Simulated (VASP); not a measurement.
Given:

```
Cr
1.0
    2.88000     0.00000     0.00000
    0.00000     2.88000     0.00000
    0.00000     0.00000     2.88000
Cr
2
Direct
  0.00000   0.00000   0.00000
  0.50000   0.50000   0.50000
```
Starting moments (μB, in the order of the record's atoms Cr Cr): 1.5 -1.5.

The numbers are results of AM05 GGA, VASP's PBE PAW potentials (set 64) (plane waves; VASP), not measurements. Settings: 520 eV cut-off, 11×11×11 Γ-centred mesh, first-order Methfessel-Paxton smearing of 0.10 eV, potentials Cr_pv.

Energy and stress use the plane-wave basis of the starting cell.

Problem. The ions, cell shape and volume are relaxed. What does this cell relax into?

Solution. 
```
Cr
1.0
    2.80996     0.00000     0.00000
    0.00000     2.80996     0.00000
    0.00000     0.00000     2.80996
Cr
2
Direct
  0.00000   0.00000   0.00000
  0.50000   0.50000   0.50000
```
Space group Im-3m (229), at a tolerance of 0.03 Å. The cell ends with 0.00 μB, on the sites 0.00 0.00 μB.

Problem. How do energy and volume change from the first to the last step?

Solution. The energy (σ→0) changes by -40.5 meV/atom and the volume by -7.1 %, in 11 ionic steps.

This is bcc Cr, started in antiferromagnetic order. The moments vanish during the relaxation, so the final cell is that of a non-magnetic state. The run wasn't restarted with moments at the final volume, so an antiferromagnetic state there isn't ruled out. Symmetry was kept, so distortions that lower it aren't found.
